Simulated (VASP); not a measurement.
# SrTlBr3 with BLYP: from relaxation to properties, part 5 of 6

Wanted: the relaxed cell of SrTlBr3 and its properties. The cell is invented: it takes the structure of a Materials Project entry for RbSrCl3 (space group 221 there), with some of its atoms replaced by other elements, volume scaled by an estimate. It may not be a known or stable phase.

VASP 6.6.1; BLYP; plane waves and PAW (Tl_d, Sr_sv, Br); invented cell.

Still holding for the runs below: With imaginary modes the cell is no minimum, so the ionic parts of its dielectric, piezoelectric and elastic tensors have no meaning.

So far, gap on the k-mesh (eV): step 2 (rough relaxation of the start cell) 3.32; step 3 (relaxing cell and atoms (BLYP)) 3.12; step 6 (total and projected DOS (BLYP)) 3.06; step 7 (electric field gradients (BLYP)) 3.00. The relaxed cell has a = 6.076 Å (conventional setting).

**8. Zone-centre phonons (BLYP)**

Zone-centre modes test whether the atoms sit at a minimum within this cell. IBRION = 8 takes the force constants from linear response, which needs tightly converged orbitals.

Contents of INCAR:

```
SYSTEM = SrTlBr3
PREC = Accurate
ENCUT = 400
EDIFF = 1E-08
NELM = 100
ISMEAR = 0
SIGMA = 0.05
LREAL = .FALSE.
ALGO = Normal
GGA = B5
ALDAX = 1
AGGAX = 1
AGGAC = 1
ALDAC = 0
NBANDS = 28
LORBIT = 11
LWAVE = .FALSE.
LCHARG = .FALSE.
KPAR = 2
IBRION = 8
LEPSILON = .TRUE.
ISIF = 2
```

Contents of POSCAR:

```
SrTlBr3
1.0
    6.0756620906      0.0000000000      0.0000000000
    0.0000000000      6.0756620906      0.0000000000
    0.0000000000      0.0000000000      6.0756620906
Tl Sr Br
1 1 3
Direct
    0.5000000000      0.5000000000      0.5000000000
    0.0000000000      0.0000000000      0.0000000000
    0.5000000000      0.0000000000      0.0000000000
    0.0000000000      0.5000000000      0.0000000000
    0.0000000000      0.0000000000      0.5000000000
```

Contents of KPOINTS:

```
Automatic mesh
0
Gamma
5 5 5
0 0 0
```

PAW data sets: Tl_d, Sr_sv and Br (PBE family, release 64).

The run is started by

```sh
$ mpirun -np 2 vasp_std
```

The program printed:

```text
[... set-up lines as in an earlier step ...]
 entering main loop
       N       E                     dE             d eps       ncg     rms          rms(c)
[... 12 cycles as in an earlier step ...]
DAV:  13    -0.151679539466E+02   -0.52860E-05   -0.12290E-05   740   0.159E-02    0.138E-02
DAV:  14    -0.151679556160E+02   -0.16694E-05   -0.38424E-06   644   0.104E-02    0.120E-03
DAV:  15    -0.151679556200E+02   -0.40404E-08   -0.12977E-07   856   0.183E-03    0.150E-03
DAV:  16    -0.151679556695E+02   -0.49482E-07   -0.18671E-08   572   0.787E-04    0.141E-04
DAV:  17    -0.151679556645E+02    0.49986E-08   -0.21566E-09   416   0.283E-04
   1 F= -.15167956E+02 E0= -.15167956E+02  d E =-.114275E-16
 Linear response reoptimize wavefunctions to high precision
DAV:   1    -0.151679556679E+02   -0.34083E-08   -0.59951E-10   432   0.133E-04
DAV:   2    -0.151679556680E+02   -0.92768E-10   -0.22245E-10   400   0.557E-05
 Linear response G [H, r] |phi>, progress :
  Direction:   1
       N       E                     dE             d eps       ncg     rms
RMM:   1    -0.176371063644E+03   -0.17637E+03    0.56887E+02  1065   0.106E+02
RMM:   2    -0.169833431498E+03    0.65376E+01   -0.23669E+01   980   0.195E+01
RMM:   3    -0.170338802548E+03   -0.50537E+00   -0.41789E+00  1167   0.509E+00
RMM:   4    -0.170430846486E+03   -0.92044E-01   -0.58543E-01  1242   0.181E+00
RMM:   5    -0.170454421813E+03   -0.23575E-01   -0.13044E-01  1295   0.729E-01
RMM:   6    -0.170457675183E+03   -0.32534E-02   -0.27665E-02  1325   0.299E-01
RMM:   7    -0.170458702657E+03   -0.10275E-02   -0.15357E-02  1385   0.147E-01
RMM:   8    -0.170458910084E+03   -0.20743E-03   -0.17411E-02  1392   0.720E-02
RMM:   9    -0.170458970417E+03   -0.60333E-04    0.45660E-03  1378   0.405E-02
RMM:  10    -0.170458980014E+03   -0.95964E-05    0.76754E-04  1384   0.240E-02
RMM:  11    -0.170458985022E+03   -0.50085E-05    0.39475E-04  1380   0.169E-02
RMM:  12    -0.170458985611E+03   -0.58839E-06    0.69432E-04  1367   0.137E-02
RMM:  13    -0.170458985782E+03   -0.17137E-06   -0.26448E-04  1341   0.120E-02
RMM:  14    -0.170458986364E+03   -0.58157E-06    0.80075E-05  1330   0.109E-02
RMM:  15    -0.170458985997E+03    0.36665E-06    0.12044E-04  1329   0.103E-02
RMM:  16    -0.170458986496E+03   -0.49887E-06    0.11662E-04  1316   0.979E-03
RMM:  17    -0.170458986028E+03    0.46799E-06   -0.21634E-04  1310   0.951E-03
RMM:  18    -0.170458986551E+03   -0.52344E-06    0.10190E-04  1301   0.930E-03
RMM:  19    -0.170458986122E+03    0.42957E-06    0.24812E-04  1307   0.919E-03
 Linear response G [H, r] |phi>, progress :
  Direction:   2
       N       E                     dE             d eps       ncg     rms
RMM:   1    -0.185654819894E+03   -0.18565E+03    0.47850E+02  1081   0.106E+02
RMM:   2    -0.177415353174E+03    0.82395E+01   -0.31052E+01  1012   0.206E+01
RMM:   3    -0.178270965262E+03   -0.85561E+00   -0.63571E+00  1193   0.590E+00
RMM:   4    -0.178453788559E+03   -0.18282E+00   -0.91185E-01  1267   0.223E+00
RMM:   5    -0.178490960445E+03   -0.37172E-01   -0.19026E-01  1324   0.904E-01
RMM:   6    -0.178497106996E+03   -0.61466E-02   -0.41503E-02  1333   0.375E-01
RMM:   7    -0.178498634115E+03   -0.15271E-02   -0.30008E-02  1405   0.182E-01
RMM:   8    -0.178498811976E+03   -0.17786E-03   -0.11851E-02  1403   0.855E-02
RMM:   9    -0.178498925761E+03   -0.11378E-03   -0.42360E-03  1403   0.457E-02
RMM:  10    -0.178498928375E+03   -0.26140E-05   -0.46801E-03  1400   0.256E-02
RMM:  11    -0.178498937749E+03   -0.93742E-05    0.26276E-03  1404   0.179E-02
RMM:  12    -0.178498935801E+03    0.19479E-05    0.64893E-04  1377   0.145E-02
RMM:  13    -0.178498937023E+03   -0.12224E-05    0.54831E-04  1373   0.127E-02
RMM:  14    -0.178498936811E+03    0.21198E-06    0.81245E-04  1366   0.116E-02
RMM:  15    -0.178498937189E+03   -0.37809E-06    0.61745E-04  1365   0.109E-02
RMM:  16    -0.178498936725E+03    0.46425E-06    0.87053E-04  1366   0.105E-02
RMM:  17    -0.178498937106E+03   -0.38067E-06    0.67791E-04  1361   0.102E-02
RMM:  18    -0.178498936833E+03    0.27308E-06    0.95921E-04  1352   0.997E-03
 Linear response G [H, r] |phi>, progress :
  Direction:   3
       N       E                     dE             d eps       ncg     rms
RMM:   1    -0.193167425231E+03   -0.19317E+03    0.41060E+02  1062   0.104E+02
RMM:   2    -0.186939514020E+03    0.62279E+01   -0.30647E+01   988   0.198E+01
RMM:   3    -0.188133686695E+03   -0.11942E+01   -0.81208E+00  1153   0.558E+00
RMM:   4    -0.188367918238E+03   -0.23423E+00   -0.14057E+00  1198   0.215E+00
RMM:   5    -0.188409781672E+03   -0.41863E-01   -0.35101E-01  1261   0.931E-01
RMM:   6    -0.188416591863E+03   -0.68102E-02   -0.60425E-02  1273   0.375E-01
RMM:   7    -0.188418125076E+03   -0.15332E-02   -0.19309E-02  1374   0.181E-01
RMM:   8    -0.188418961352E+03   -0.83628E-03    0.87688E-02  1363   0.841E-02
RMM:   9    -0.188418962543E+03   -0.11905E-05    0.26221E-03  1354   0.457E-02
RMM:  10    -0.188419040613E+03   -0.78070E-04   -0.86287E-05  1362   0.270E-02
RMM:  11    -0.188419034049E+03    0.65642E-05   -0.57411E-03  1365   0.183E-02
RMM:  12    -0.188419042560E+03   -0.85109E-05   -0.71549E-03  1365   0.149E-02
RMM:  13    -0.188419044063E+03   -0.15031E-05   -0.72684E-03  1343   0.132E-02
RMM:  14    -0.188419044347E+03   -0.28412E-06   -0.68935E-03  1332   0.123E-02
RMM:  15    -0.188419045816E+03   -0.14692E-05   -0.67660E-03  1339   0.118E-02
RMM:  16    -0.188419046231E+03   -0.41462E-06   -0.67235E-03  1334   0.114E-02
RMM:  17    -0.188419046352E+03   -0.12111E-06   -0.67417E-03  1336   0.112E-02
RMM:  18    -0.188419046234E+03    0.11823E-06   -0.66497E-03  1331   0.110E-02
 Linear response to external field (no local field effect), progress :
  Direction:   1
       N       E                     dE             d eps       ncg     rms          rms(c)
RMM:   1    -0.120401391431E+01   -0.12040E+01   -0.33894E+00  1065   0.419E+00
RMM:   2    -0.127379515244E+01   -0.69781E-01   -0.69250E-02  1063   0.863E-01
RMM:   3    -0.127665809686E+01   -0.28629E-02   -0.12461E-02  1148   0.234E-01
RMM:   4    -0.127716115743E+01   -0.50306E-03   -0.17214E-03  1218   0.761E-02
RMM:   5    -0.127723644596E+01   -0.75289E-04   -0.36341E-04  1273   0.295E-02
RMM:   6    -0.127725044777E+01   -0.14002E-04   -0.77254E-05  1313   0.128E-02
RMM:   7    -0.127725284633E+01   -0.23986E-05   -0.49272E-07  1282   0.605E-03
RMM:   8    -0.127725339774E+01   -0.55141E-06   -0.50023E-05  1230   0.317E-03
RMM:   9    -0.127725350071E+01   -0.10297E-06   -0.13483E-05  1148   0.185E-03
RMM:  10    -0.127725353677E+01   -0.36056E-07   -0.11702E-05  1093   0.129E-03
[...]
RMM:   4    -0.344920790596E+00    0.22064E-03   -0.20957E-05  1716   0.194E-02    0.429E-03
RMM:   5    -0.344935070889E+00   -0.14280E-04   -0.11625E-06  1884   0.456E-03    0.249E-03
RMM:   6    -0.344953811020E+00   -0.18740E-04   -0.54600E-07  1794   0.382E-03    0.573E-04
RMM:   7    -0.344956000151E+00   -0.21891E-05   -0.97483E-08  1992   0.870E-04    0.324E-04
RMM:   8    -0.344958449318E+00   -0.24492E-05   -0.35415E-08  1940   0.669E-04    0.638E-05
RMM:   9    -0.344957915067E+00    0.53425E-06   -0.19695E-08  2195   0.227E-04    0.491E-05
RMM:  10    -0.344957656109E+00    0.25896E-06   -0.14286E-08  2147   0.160E-04    0.117E-05
RMM:  11    -0.344957633114E+00    0.22996E-07   -0.13095E-08  2292   0.114E-04    0.534E-06
RMM:  12    -0.344957674138E+00   -0.41024E-07   -0.99348E-08  2357   0.953E-05    0.275E-06
RMM:  13    -0.344957632152E+00    0.41986E-07   -0.45245E-09  2303   0.876E-05    0.141E-06
RMM:  14    -0.344957674101E+00   -0.41949E-07   -0.52220E-08  2180   0.847E-05    0.382E-07
RMM:  15    -0.344957668450E+00    0.56508E-08   -0.53016E-08  2009   0.829E-05    0.346E-07
 first order change of Fermi-energy   0.84016E-05
 force on displaced ion       1 direction 1 :   0.435  -0.000  -0.000
 Born effective charge ion    1 direction 1 :   1.675   0.000   0.000
 Linear response progress:
  Degree of freedom:   2/  4
       N       E                     dE             d eps       ncg     rms          rms(c)
RMM:   1    -0.302055147980E+00   -0.30206E+00    0.49114E-01  1777   0.233E+00
RMM:   2    -0.305058100740E+00   -0.30030E-02   -0.52887E-02  1795   0.520E-01    0.262E-01
RMM:   3    -0.304862360253E+00    0.19574E-03   -0.14882E-03  1863   0.142E-01    0.168E-01
RMM:   4    -0.304764517538E+00    0.97843E-04   -0.53404E-04  1788   0.889E-02    0.350E-02
RMM:   5    -0.304985266989E+00   -0.22075E-03   -0.31131E-05  2010   0.199E-02    0.123E-02
RMM:   6    -0.305106117427E+00   -0.12085E-03   -0.86922E-06  2084   0.866E-03    0.282E-03
RMM:   7    -0.305092443616E+00    0.13674E-04   -0.19816E-06  2249   0.335E-03    0.846E-04
RMM:   8    -0.305091977823E+00    0.46579E-06   -0.11516E-06  2304   0.165E-03    0.352E-04
RMM:   9    -0.305089663967E+00    0.23139E-05    0.28885E-06  2304   0.898E-04    0.162E-04
RMM:  10    -0.305089906725E+00   -0.24276E-06    0.11523E-06  2389   0.616E-04    0.909E-05
RMM:  11    -0.305089338881E+00    0.56784E-06    0.20509E-06  2454   0.438E-04    0.561E-05
RMM:  12    -0.305089162303E+00    0.17658E-06    0.10548E-06  2450   0.336E-04    0.252E-05
RMM:  13    -0.305089190133E+00   -0.27829E-07    0.80876E-07  2395   0.278E-04    0.346E-05
RMM:  14    -0.305089105173E+00    0.84959E-07    0.39951E-07  2398   0.238E-04    0.357E-05
RMM:  15    -0.305089245503E+00   -0.14033E-06    0.21323E-07  2235   0.213E-04    0.740E-05
RMM:  16    -0.305089072809E+00    0.17269E-06    0.19834E-07  2164   0.195E-04    0.575E-05
RMM:  17    -0.305089104668E+00   -0.31858E-07   -0.29791E-08  2237   0.180E-04    0.593E-05
RMM:  18    -0.305089092314E+00    0.12354E-07   -0.18274E-08  2110   0.169E-04    0.672E-05
 first order change of Fermi-energy  -0.63124E-03
 force on displaced ion       2 direction 1 :  -3.544   0.000  -0.000
 Born effective charge ion    2 direction 1 :   2.431   0.000   0.000
 Linear response progress:
  Degree of freedom:   3/  4
       N       E                     dE             d eps       ncg     rms          rms(c)
RMM:   1    -0.153518423924E+00   -0.15352E+00    0.67921E-02  1992   0.122E+00
RMM:   2    -0.151598404017E+00    0.19200E-02   -0.62306E-03  1690   0.214E-01    0.258E-01
RMM:   3    -0.152228385368E+00   -0.62998E-03   -0.69343E-04  1783   0.701E-02    0.148E-01
RMM:   4    -0.153062611185E+00   -0.83423E-03   -0.37130E-04  1775   0.569E-02    0.120E-02
RMM:   5    -0.153025189550E+00    0.37422E-04   -0.63128E-05  1947   0.178E-02    0.107E-02
RMM:   6    -0.153062638806E+00   -0.37449E-04   -0.47885E-05  2022   0.826E-03    0.393E-03
RMM:   7    -0.153054290837E+00    0.83480E-05   -0.60785E-05  2066   0.349E-03    0.251E-03
RMM:   8    -0.153073756351E+00   -0.19466E-04   -0.86350E-05  2045   0.258E-03    0.538E-04
RMM:   9    -0.153073416098E+00    0.34025E-06    0.41280E-06  2257   0.110E-03    0.330E-04
RMM:  10    -0.153075019042E+00   -0.16029E-05   -0.18921E-05  2282   0.511E-04    0.933E-05
RMM:  11    -0.153075428008E+00   -0.40897E-06   -0.20567E-06  2380   0.273E-04    0.682E-05
RMM:  12    -0.153075393634E+00    0.34374E-07   -0.16968E-06  2381   0.175E-04    0.409E-05
RMM:  13    -0.153075425604E+00   -0.31970E-07   -0.68803E-07  2412   0.145E-04    0.189E-05
RMM:  14    -0.153075351681E+00    0.73923E-07   -0.53330E-07  2358   0.130E-04    0.919E-06
RMM:  15    -0.153075276767E+00    0.74914E-07   -0.47877E-07  2273   0.124E-04    0.270E-06
RMM:  16    -0.153075318312E+00   -0.41545E-07   -0.28597E-07  2231   0.121E-04    0.150E-06
RMM:  17    -0.153075402677E+00   -0.84365E-07   -0.33464E-07  2134   0.120E-04    0.114E-06
RMM:  18    -0.153075340822E+00    0.61854E-07   -0.31854E-07  2056   0.120E-04    0.483E-07
RMM:  19    -0.153075373271E+00   -0.32449E-07   -0.31443E-07  1976   0.119E-04    0.169E-07
RMM:  20    -0.153075386319E+00   -0.13047E-07   -0.31620E-07  1925   0.119E-04    0.165E-07
RMM:  21    -0.153075362788E+00    0.23531E-07   -0.31326E-07  1920   0.119E-04    0.109E-07
RMM:  22    -0.153075334413E+00    0.28376E-07   -0.31452E-07  1889   0.119E-04    0.567E-08
 first order change of Fermi-energy  -0.88472E-03
 force on displaced ion       3 direction 1 :  -4.515  -0.000   0.000
 Born effective charge ion    3 direction 1 :  -1.970   0.000   0.000
 Linear response progress:
  Degree of freedom:   4/  4
       N       E                     dE             d eps       ncg     rms          rms(c)
RMM:   1    -0.150922521968E+00   -0.15092E+00    0.70407E-02  2918   0.119E+00
RMM:   2    -0.149762834655E+00    0.11597E-02   -0.52096E-03  2381   0.211E-01    0.499E-02
RMM:   3    -0.150215869176E+00   -0.45303E-03   -0.16184E-04  2515   0.385E-02    0.281E-02
RMM:   4    -0.150810291541E+00   -0.59442E-03   -0.94476E-05  2360   0.352E-02    0.581E-03
RMM:   5    -0.150832424979E+00   -0.22133E-04   -0.56566E-06  2791   0.823E-03    0.346E-03
RMM:   6    -0.150846468552E+00   -0.14044E-04   -0.16281E-06  2653   0.519E-03    0.889E-04
RMM:   7    -0.150860189177E+00   -0.13721E-04   -0.23332E-06  3041   0.197E-03    0.888E-04
RMM:   8    -0.150858806371E+00    0.13828E-05    0.40902E-06  2931   0.107E-03    0.118E-04
RMM:   9    -0.150859568869E+00   -0.76250E-06   -0.16264E-07  3229   0.520E-04    0.733E-05
RMM:  10    -0.150859075811E+00    0.49306E-06    0.17299E-06  3310   0.274E-04    0.459E-05
RMM:  11    -0.150859382991E+00   -0.30718E-06   -0.46438E-07  3514   0.178E-04    0.135E-05
RMM:  12    -0.150859269988E+00    0.11300E-06    0.21669E-07  3589   0.137E-04    0.974E-06
RMM:  13    -0.150859247739E+00    0.22249E-07   -0.10837E-06  3702   0.118E-04    0.423E-06
RMM:  14    -0.150859163329E+00    0.84410E-07   -0.91794E-07  3544   0.111E-04    0.161E-06
RMM:  15    -0.150859226289E+00   -0.62959E-07   -0.10673E-06  3355   0.108E-04    0.122E-06
RMM:  16    -0.150859175633E+00    0.50655E-07   -0.10724E-06  3150   0.106E-04    0.732E-07
RMM:  17    -0.150859252105E+00   -0.76471E-07   -0.10873E-06  3062   0.106E-04    0.391E-07
RMM:  18    -0.150859258945E+00   -0.68406E-08   -0.10951E-06  3015   0.105E-04    0.371E-07
RMM:  19    -0.150859193500E+00    0.65445E-07   -0.10946E-06  2981   0.105E-04    0.237E-07
RMM:  20    -0.150859238238E+00   -0.44738E-07   -0.11004E-06  2956   0.105E-04    0.146E-07
RMM:  21    -0.150859213247E+00    0.24991E-07   -0.10918E-06  2962   0.105E-04    0.163E-07
RMM:  22    -0.150859173379E+00    0.39867E-07   -0.11003E-06  2941   0.105E-04    0.122E-07
RMM:  23    -0.150859142313E+00    0.31066E-07   -0.10929E-06  2933   0.105E-04    0.487E-08
 first order change of Fermi-energy   0.45687E-03
 force on displaced ion       3 direction 2 :   0.000   0.039   0.000
 Born effective charge ion    3 direction 2 :   0.000  -1.067   0.000
 Born effective charges drift removed
 Linear response finished
```

Run time: 23 min. Hardware: 2 MPI ranks of AMD EPYC 9R14 (Zen 4), shared host; peak memory 1.1 GiB.

[end of part 5 of 6]

[Lines on the potential files, build, host, timing and source positions are cut from VASP's logs without a mark.]

[Logs are printed without paths, hosts, clocks, repeated set-up lines and the standing remarks that a program may print on its own settings, such as how far it seeks lower states.]

[Hosts, paths, dates, database ids (printed as entryN), source tags and the programs' standing remarks are cut or masked in the printed files.]

[A measured line is paired with the nearest computed mode of its activity, which favours agreement.]

[In band tables of VASP the shares of atoms and orbitals are scaled to a sum of 1 inside the atoms' spheres.]
